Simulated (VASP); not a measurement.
Consider the following.

```
AlTi
1.0
    2.79754     0.00000     0.00000
    0.00000     2.79754     0.00000
    0.00000     0.00000     4.02398
Ti Al
1 1
Direct
  0.00000   0.00000   0.00000
  0.50000   0.50000   0.50000
```

Computed with PBEsol GGA, VASP's PBE PAW potentials (set 64) (plane waves; VASP). Numerical set-up: 480 eV cut-off, 16×16×12 Γ-centred mesh, first-order Methfessel-Paxton smearing of 0.10 eV, potentials Ti_sv Al.

Each row applies one change to this cell, which was relaxed at other settings and keeps the small stress of the first row; at a fixed cut-off the stress holds a Pulay part, so it need not integrate to ΔE exactly. Stress is in GPa, positive when the cell is compressed.

| change | ΔE (meV/atom) | σxx | σyy | σzz | largest shear component, with its sign (GPa) | largest force (eV/Å) |
|---|---|---|---|---|---|---|
| none | 0.0 | 0.11 | 0.11 | 0.38 | 0.00 | 0.000 |
| biaxial strain of +0.5 % in the xy plane | 0.5 | -1.23 | -1.23 | -0.50 | 0.00 | 0.000 |
| biaxial strain of -0.5 % in the xy plane | 0.9 | 1.50 | 1.50 | 1.31 | 0.00 | 0.000 |
| biaxial strain of +1.0 % in the xy plane | 2.2 | -2.51 | -2.51 | -1.33 | 0.00 | 0.000 |
| biaxial strain of -1.0 % in the xy plane | [?] | [?] | [?] | [?] | [?] | [?] |
| biaxial strain of +1.5 % in the xy plane | 5.3 | -3.74 | -3.74 | -2.14 | 0.00 | 0.000 |
| biaxial strain of -1.5 % in the xy plane | 6.8 | 4.45 | 4.45 | 3.35 | 0.00 | 0.000 |
| biaxial strain of +2.0 % in the xy plane | 9.5 | -4.90 | -4.90 | -2.92 | 0.00 | 0.000 |
| biaxial strain of -2.0 % in the xy plane | 12.0 | 6.01 | 6.01 | 4.42 | 0.00 | 0.000 |
| biaxial strain of +2.5 % in the xy plane | 14.9 | -6.01 | -6.01 | -3.70 | 0.00 | 0.000 |
| biaxial strain of -2.5 % in the xy plane | 18.6 | 7.65 | 7.65 | 5.52 | 0.00 | 0.000 |
| biaxial strain of +3.0 % in the xy plane | [?] | [?] | [?] | [?] | [?] | [?] |
| biaxial strain of -3.0 % in the xy plane | 26.9 | 9.35 | 9.35 | 6.68 | 0.00 | 0.000 |

**Question.** Fill in the missing entries.

**Answer.** 
- biaxial strain of -1.0 % in the xy plane, ΔE (meV/atom): 3.2
- biaxial strain of -1.0 % in the xy plane, σxx: 2.95
- biaxial strain of -1.0 % in the xy plane, σyy: 2.95
- biaxial strain of -1.0 % in the xy plane, σzz: 2.30
- biaxial strain of -1.0 % in the xy plane, largest shear component, with its sign (GPa): 0.00
- biaxial strain of -1.0 % in the xy plane, largest force (eV/Å): 0.000
- biaxial strain of +3.0 % in the xy plane, ΔE (meV/atom): 21.4
- biaxial strain of +3.0 % in the xy plane, σxx: -7.06
- biaxial strain of +3.0 % in the xy plane, σyy: -7.06
- biaxial strain of +3.0 % in the xy plane, σzz: -4.47
- biaxial strain of +3.0 % in the xy plane, largest shear component, with its sign (GPa): 0.00
- biaxial strain of +3.0 % in the xy plane, largest force (eV/Å): 0.000

Failed runs are left out, and for metals the shear rows, which the mesh's noise covers.

The compound is TiAl in the L1_0 structure. The electron count is odd and the run is not spin-polarised, which forces a metal.
